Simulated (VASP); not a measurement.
# YCo2 (Fd-3m) in VASP: single point with PBEsol

Aim: the single point of YCo2 with PBEsol.

All numbers are computed with VASP 6.6.1; they aren't measurements. Logs are shortened: lines on timing, memory, paths and dates and some standing lists are left out, and cuts for length are marked.

### 1 The cell of the first run

The structure is cubic, space group Fd-3m (No. 227). The conventional cell has a = 7.149 Å, b = 7.149 Å, c = 7.149 Å, α = 90.00°, β = 90.00°, γ = 90.00°. Y (site symmetry -43m) has 12 Co at 2.96 Å and 4 Y at 3.10 Å within 3.9 Å. Co (site symmetry -3m) has 6 Co at 2.53 Å and 6 Y at 2.96 Å within 3.3 Å.

### 2 Single point, PBEsol

POSCAR

```
YCo2
1.0
    0.0000000000      3.5745480000      3.5745480000
    3.5745480000      0.0000000000      3.5745480000
    3.5745480000      3.5745480000      0.0000000000
Y Co
2 4
Direct
    0.0000000000      0.0000000000      0.0000000000
    0.2500000000      0.2500000000      0.2500000000
    0.6250000000      0.6250000000      0.6250000000
    0.1250000000      0.6250000000      0.6250000000
    0.6250000000      0.6250000000      0.1250000000
    0.6250000000      0.1250000000      0.6250000000
```

INCAR.step1

```
SYSTEM = YCo2
PREC = Accurate
ENCUT = 520
EDIFF = 1E-6
ISMEAR = -1
SIGMA = 0.1
LREAL = .FALSE.
LASPH = .TRUE.
NELM = 120
ALGO = Normal
ISIF = 2
LWAVE = .FALSE.
LCHARG = .TRUE.
LMAXMIX = 4
GGA = PS
NBANDS = 38
GGA_COMPAT = .FALSE.
NEDOS = 2001
LORBIT = 11
```

KPOINTS.step1

```
regular mesh
0
G
  8 8 8
  0 0 0
```

INCAR.step2

```
SYSTEM = YCo2
PREC = Accurate
ENCUT = 520
EDIFF = 1E-6
ISMEAR = -5
SIGMA = 0.1
LREAL = .FALSE.
LASPH = .TRUE.
NELM = 120
ALGO = Normal
ISIF = 2
LWAVE = .FALSE.
LCHARG = .FALSE.
LMAXMIX = 4
GGA = PS
LORBIT = 10
NBANDS = 38
NEDOS = 1001
ICHARG = 11
GGA_COMPAT = .FALSE.
```

KPOINTS.step2

```
regular mesh
0
G
  12 12 12
  0 0 0
```

Potentials or basis: VASP PAW PBE potentials, release 64 (Y_sv, Co).

Started as:

```sh
$ cat potpaw_PBE.64/Y_sv/POTCAR potpaw_PBE.64/Co/POTCAR > POTCAR
$ cp INCAR.step1 INCAR
$ cp KPOINTS.step1 KPOINTS
$ mpirun -np 1 vasp_std > vasp.out
$ cp INCAR.step2 INCAR
$ cp KPOINTS.step2 KPOINTS
$ mpirun -np 1 vasp_std > vasp.out
```

OUTCAR:

```text
SYSTEM = YCo2
   PREC = Accurate
   ENCUT = 520
   EDIFF = 1E-6
   ISMEAR = -5
   LREAL = .FALSE.
   LASPH = .TRUE.
   NELM = 120
   ISIF = 2
   GGA = PS
   LORBIT = 10
   ICHARG = 11

 ion  position               nearest neighbor table
   1  0.000  0.000  0.000-   3 2.96   5 2.96   6 2.96   3 2.96   4 2.96   5 2.96   3 2.96   4 2.96
                             6 2.96   4 2.96   5 2.96   6 2.96   2 3.10   2 3.10   2 3.10   2 3.10
   2  0.250  0.250  0.250-   4 2.96   5 2.96   6 2.96   3 2.96   4 2.96   6 2.96   3 2.96   4 2.96
                             5 2.96   3 2.96   5 2.96   6 2.96   1 3.10   1 3.10   1 3.10   1 3.10
   3  0.625  0.625  0.625-   4 2.53   5 2.53   6 2.53   5 2.53   6 2.53   4 2.53   1 2.96   2 2.96
                             1 2.96   2 2.96   1 2.96   2 2.96
   4  0.125  0.625  0.625-   3 2.53   5 2.53   6 2.53   3 2.53   5 2.53   6 2.53   2 2.96   1 2.96
                             1 2.96   2 2.96   2 2.96   1 2.96
   5  0.625  0.625  0.125-   3 2.53   3 2.53   4 2.53   6 2.53   6 2.53   4 2.53   1 2.96   2 2.96
                             1 2.96   2 2.96   1 2.96   2 2.96
   6  0.625  0.125  0.625-   3 2.53   5 2.53   3 2.53   4 2.53   5 2.53   4 2.53   2 2.96   1 2.96
                             2 2.96   2 2.96   1 2.96   1 2.96

  LATTYP: Found a face centered cubic cell.
 ALAT       =     7.1490960000

  Lattice vectors:

 A1 = (   0.0000000000,   3.5745480000,   3.5745480000)
 A2 = (   3.5745480000,   0.0000000000,   3.5745480000)
 A3 = (   3.5745480000,   3.5745480000,   0.0000000000)

Analysis of symmetry for initial positions (statically):
=====================================================================
 Subroutine PRICEL returns:
 Original cell was already a primitive cell.

 Routine SETGRP: Setting up the symmetry group for a
 face centered cubic supercell.

 Subroutine GETGRP returns: Found 48 space group operations
 (whereof 24 operations were pure point group operations)
 out of a pool of 48 trial point group operations.

The static configuration has the point symmetry T_d .
 The point group associated with its full space group is O_h .

Analysis of symmetry for dynamics (positions and initial velocities):
=====================================================================
 Subroutine PRICEL returns:
 Original cell was already a primitive cell.

 Routine SETGRP: Setting up the symmetry group for a
 face centered cubic supercell.

 Subroutine GETGRP returns: Found 48 space group operations
 (whereof 24 operations were pure point group operations)
 out of a pool of 48 trial point group operations.
[... 128 lines left out ...]
   EFERMI_NEDOS =   21; number of points for ismear=-14 and -15
   IALGO  =     38    algorithm
   IMIX   =      4    mixing-type and parameters
     AMIX     =   0.40;   BMIX     =  1.00
     AMIX_MAG =   1.60;   BMIX_MAG =  1.00
  volume/ion in A,a.u.               =      15.22       102.74
  Fermi-wavevector in a.u.,A,eV,Ry     =   1.407083  2.659001 26.937935  1.979882
  Thomas-Fermi vector in A             =   2.529378
   LORBIT       =     10    0 simple, 1 ext, 2 COOP (PROOUT), +10 PAW based schemes
   GGA     = PS    functional components
   LHFCALC =     F    Hartree Fock is set to
   AEXX    =    0.0000 exact exchange contribution
   IVDW    =     0    specifies the selected vdW correction
   LEPSILON=     F    determine dielectric tensor
   LRPA    =     F    only Hartree local field effects (RPA)
 non-spin polarized calculation
 Fermi weights with tetrahedron method with Bloechl corrections
  energy-cutoff  :      520.00
  volume of cell :       91.35
 maximum number of plane-waves:      2485
 NGX is ok and might be reduce to    40

 number of electron      58.0000023 magnetization

 Free energy of the ion-electron system (eV)
  ---------------------------------------------------
  ext. energy  EPLUGINS =         0.00000000
  ---------------------------------------------------
  free energy    TOTEN  =       -45.57014470 eV

  energy without entropy =      -45.57014470  energy(sigma->0) =      -45.57014470

 E-fermi :   6.8150     XC(G=0): -12.1907

 val. band max:        6.8542671151   @ k =   0.2500   0.1667   0.0833
 cond. band min:       6.7865217947   @ k =   0.3333   0.3333   0.0000
 fundamental gap:     -0.0677453204
 Fermi energy:         6.8150015849

 k-point     1 :       0.0000    0.0000    0.0000
  band No.  band energies     occupation
      1     -34.9324      2.00000
      2     -34.6816      2.00000
      3     -15.2382      2.00000
      4     -15.2382      2.00000
      5     -15.2382      2.00000
      6     -14.6796      2.00000
[... 973 lines left out ...]
     37       9.4776      0.00000
     38       9.8374      0.00000

 [... further k-points ...]

------------------------ aborting loop because EDIFF is reached ----------------------------------------

  FORCE on cell =-STRESS in cart. coord.  units (eV):
  Direction    XX          YY          ZZ          XY          YZ          ZX
  --------------------------------------------------------------------------------------
  -------------------------------------------------------------------------------------
  Total       -2.3511489     -2.3511489     -2.3511489      0.0000000      0.0000000     -0.0000000
  in kB      -41.2379749    -41.2379749    -41.2379749      0.0000000      0.0000000     -0.0000000
  external PRESSURE =     -41.2379749 kB  Pullay stress =       0.0000000 kB

 VOLUME and BASIS-vectors are now :
 -----------------------------------------------------------------------------
  energy-cutoff  :      520.00
  volume of cell :       91.35
      direct lattice vectors                 reciprocal lattice vectors
     0.000000000  3.574548000  3.574548000    -0.139877825  0.139877825  0.139877825
     3.574548000  0.000000000  3.574548000     0.139877825 -0.139877825  0.139877825
     3.574548000  3.574548000  0.000000000     0.139877825  0.139877825 -0.139877825

 POSITION                                       TOTAL-FORCE (eV/Angst)
 -----------------------------------------------------------------------------------
      0.00000      0.00000      0.00000         0.000000      0.000000     -0.000000
      1.78727      1.78727      1.78727        -0.000000     -0.000000      0.000000
      4.46819      4.46819      4.46819         0.000000     -0.000000     -0.000000
      4.46819      2.68091      2.68091         0.000000     -0.000000     -0.000000
      2.68091      2.68091      4.46819         0.000000     -0.000000     -0.000000
      2.68091      4.46819      2.68091         0.000000     -0.000000     -0.000000
 -----------------------------------------------------------------------------------
    total drift:                                0.000000      0.000000      0.000000

  FREE ENERGIE OF THE ION-ELECTRON SYSTEM (eV)
  ---------------------------------------------------
  free  energy   TOTEN  =       -45.5701446961 eV

  energy  without entropy=      -45.5701446961  energy(sigma->0) =      -45.57014470

 total charge

# of ion       s       p       d       f       tot
--------------------------------------------------
    1        2.270   6.428   1.168   0.053   9.918
    2        2.270   6.428   1.168   0.053   9.918
    3        0.498   0.405   7.312   0.000   8.215
    4        0.498   0.405   7.312   0.000   8.215
    5        0.498   0.405   7.312   0.000   8.215
    6        0.498   0.405   7.312   0.000   8.215
--------------------------------------------------
tot          6.531  14.475  31.585   0.105  52.696
```

OUTCAR.step1:

```text
SYSTEM = YCo2
   PREC = Accurate
   ENCUT = 520
   EDIFF = 1E-6
   ISMEAR = -1
   LREAL = .FALSE.
   LASPH = .TRUE.
   NELM = 120
   ISIF = 2
[... 1235 lines left out ...]
  free  energy   TOTEN  =       -45.7003370743 eV

  energy  without entropy=      -45.4134548267  energy(sigma->0) =      -45.55689595

 total charge

# of ion       s       p       d       f       tot
--------------------------------------------------
    1        2.271   6.431   1.176   0.053   9.931
    2        2.271   6.431   1.176   0.053   9.931
    3        0.498   0.408   7.299   0.000   8.206
    4        0.498   0.408   7.299   0.000   8.206
    5        0.498   0.408   7.299   0.000   8.206
    6        0.498   0.408   7.299   0.000   8.206
--------------------------------------------------
tot          6.534  14.495  31.551   0.106  52.685
```

OSZICAR.step1:

```text
N       E                     dE             d eps       ncg     rms          rms(c)
DAV:   1     0.486937368995E+03    0.48694E+03   -0.26173E+04  2204   0.181E+03
DAV:   2    -0.579751289782E+01   -0.49273E+03   -0.47824E+03  2204   0.436E+02
DAV:   3    -0.486787954342E+02   -0.42881E+02   -0.39071E+02  2812   0.135E+02
DAV:   4    -0.531091096658E+02   -0.44303E+01   -0.43688E+01  3754   0.325E+01
DAV:   5    -0.532107765792E+02   -0.10167E+00   -0.10157E+00  3198   0.512E+00    0.787E+01
DAV:   6    -0.769221767436E+02   -0.23711E+02   -0.20344E+02  2738   0.147E+02    0.525E+01
DAV:   7    -0.475579192092E+02    0.29364E+02   -0.23620E+02  2784   0.103E+02    0.346E+01
DAV:   8    -0.456878049753E+02    0.18701E+01   -0.12782E+01  2740   0.282E+01    0.152E+01
DAV:   9    -0.457328095891E+02   -0.45005E-01   -0.51041E-01  3194   0.422E+00    0.138E+01
DAV:  10    -0.457487240947E+02   -0.15915E-01   -0.41005E-01  2958   0.634E+00    0.496E+00
DAV:  11    -0.457048807034E+02    0.43843E-01   -0.74757E-02  2894   0.216E+00    0.176E+00
DAV:  12    -0.457042031626E+02    0.67754E-03   -0.79566E-03  3188   0.448E-01    0.109E+00
DAV:  13    -0.457002595053E+02    0.39437E-02   -0.79527E-03  3142   0.686E-01    0.220E-01
DAV:  14    -0.457003402695E+02   -0.80764E-04   -0.10593E-03  2794   0.181E-01    0.149E-01
DAV:  15    -0.457003443685E+02   -0.40990E-05   -0.75547E-05  2674   0.492E-02    0.840E-02
DAV:  16    -0.457003500707E+02   -0.57022E-05   -0.16685E-05  2732   0.358E-02    0.566E-02
DAV:  17    -0.457003371688E+02    0.12902E-04   -0.18436E-05  2862   0.347E-02    0.148E-02
DAV:  18    -0.457003370743E+02    0.94482E-07   -0.15196E-06  1440   0.717E-03
   1 F= -.45700337E+02 E0= -.45556896E+02  d E =-.286882E+00
```

It took 5.7 min on 1 thread of Intel Xeon 8481C, shared host; peak memory 0.39 GiB.

Results:

```yaml
Valence_electrons_inside_the_program's_atomic_spheres: Y 9.92; Co 8.21
```

Caveat: the PAW data sets were made with another functional, which shifts forces and pressure a little; the run has no spin polarisation.
